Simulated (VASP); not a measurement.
Computed with PBEsol GGA, VASP's PBE PAW potentials (set 64) (plane waves; VASP).

A VASP calculation is set up with these files.

INCAR:
```
SYSTEM = Co
PREC = Accurate
ENCUT = 520
EDIFF = 1E-7
NELM = 100
ALGO = Normal
LREAL = .FALSE.
LASPH = .TRUE.
ISMEAR = 0
SIGMA = 0.05
GGA = PS
LMAXMIX = 4
ISPIN = 2
MAGMOM = 1.6 1.6
LORBIT = 11
LWAVE = .FALSE.
LCHARG = .FALSE.
ICHARG = 11
```

### POSCAR
```
Co
1
    1.2275955563    -2.1262580956     0.0000000000
    1.2275955563     2.1262580956     0.0000000000
    0.0000000000     0.0000000000     3.9601420755
Co
2
Direct
  0.3333330000   0.6666670000   0.2500000000
  0.6666670000   0.3333330000   0.7500000000
```

File KPOINTS:
```
k-points along high-symmetry lines
10
Line-mode
Reciprocal
  0.000000   0.000000   0.000000 ! GAMMA
 -0.000000   0.500000   0.000000 ! M

 -0.000000   0.500000   0.000000 ! M
 -0.333333   0.666667   0.000000 ! K

 -0.333333   0.666667   0.000000 ! K
  0.000000   0.000000   0.000000 ! GAMMA

  0.000000   0.000000   0.000000 ! GAMMA
  0.000000   0.000000   0.500000 ! A

  0.000000   0.000000   0.500000 ! A
 -0.000000   0.500000   0.500000 ! L

 -0.000000   0.500000   0.500000 ! L
 -0.333333   0.666667   0.500000 ! H

 -0.333333   0.666667   0.500000 ! H
  0.000000   0.000000   0.500000 ! A

 -0.000000   0.500000   0.500000 ! L
 -0.000000   0.500000   0.000000 ! M

 -0.333333   0.666667   0.500000 ! H
 -0.333333   0.666667   0.000000 ! K
```

POTCAR, in this order: Co (PBE.64 set). Program: vasp_std. Read from the step before: CHGCAR.

What VASP printed:

### OSZICAR
```
       N       E                     dE             d eps       ncg     rms          rms(c)
DAV:   1     0.776414629765E+02    0.77641E+02   -0.85759E+03  5488   0.164E+03
DAV:   2    -0.134762508354E+02   -0.91118E+02   -0.84596E+02  5428   0.254E+02
DAV:   3    -0.156287852624E+02   -0.21525E+01   -0.21091E+01  6667   0.543E+01
DAV:   4    -0.156652762308E+02   -0.36491E-01   -0.36484E-01  8134   0.531E+00
DAV:   5    -0.156654832876E+02   -0.20706E-03   -0.20706E-03  6696   0.426E-01
DAV:   6    -0.156654922433E+02   -0.89558E-05   -0.89555E-05  8279   0.519E-02
DAV:   7    -0.156654922751E+02   -0.31781E-07   -0.31941E-07  5842   0.434E-03
   1 F= -.15665492E+02 E0= -.15663773E+02  d E =-.343830E-02  mag=     3.1060
```

OUTCAR:
```



 magnetization (x)

# of ion       s       p       d       tot
------------------------------------------
    1       -0.014  -0.042   1.672   1.616
    2       -0.014  -0.042   1.672   1.616
--------------------------------------------------
tot         -0.028  -0.084   3.343   3.231
```
(Selected blocks of OUTCAR.)

### OUTCAR
```
 val. band max:       10.5998080530   @ k =   0.0000   0.2778   0.5000

 cond. band min:      10.6330059480   @ k =   0.0000   0.0000   0.1111



 spin component 1

 k-point     1 :       0.0000    0.0000    0.0000
  band No.  band energies     occupation
      1       1.5137      1.00000
      2       5.4012      1.00000
      3       8.1313      1.00000
      4       8.1419      1.00000
      5       8.1419      1.00000
      6       8.4862      1.00000
      7       8.4862      1.00000
      8       8.8567      1.00000
      9       8.8567      1.00000
     10      10.0610      1.00000
     11      10.0610      1.00000
     12      10.6423      0.28041
     13      17.5941      0.00000
     14      33.0676      0.00000
     15      36.1110      0.00000

 k-point     2 :       0.0000    0.0556    0.0000
  band No.  band energies     occupation
      1       1.6263      1.00000
      2       5.4707      1.00000
      3       7.9782      1.00000
      4       8.1966      1.00000
      5       8.2787      1.00000
      6       8.4590      1.00000
      7       8.5347      1.00000
      8       8.7960      1.00000
      9       8.8212      1.00000
     10       9.4873      1.00000
     11      10.0766      1.00000
     12      11.3499      0.00000
     13      17.6104      0.00000
     14      32.3508      0.00000
     15      34.3195      0.00000

 k-point     3 :       0.0000    0.1111    0.0000
  band No.  band energies     occupation
      1       1.9587      1.00000
      2       5.6646      1.00000
      3       7.7891      1.00000
      4       8.3489      1.00000
      5       8.3567      1.00000
      6       8.4702      1.00000
      7       8.4771      1.00000
      8       8.6758      1.00000
      9       8.7245      1.00000
     10       8.9971      1.00000
     11      10.1164      1.00000
     12      12.3811      0.00000
     13      17.6637      0.00000
     14      30.1537      0.00000
...
```

The density is held fixed in this step, so its total energy and stress have no physical meaning. The occupations, and with them the Fermi level and the printed moments, come from k-points along the lines only, not from a mesh over the whole zone; take the moment from the self-consistent step before. Co is a metal: the "val. band max" and "cond. band min" are only the levels nearest the Fermi level on this path, not the edges of a gap.

The compound is Co in the hcp structure. It was relaxed first, which changed the volume by -7 %.
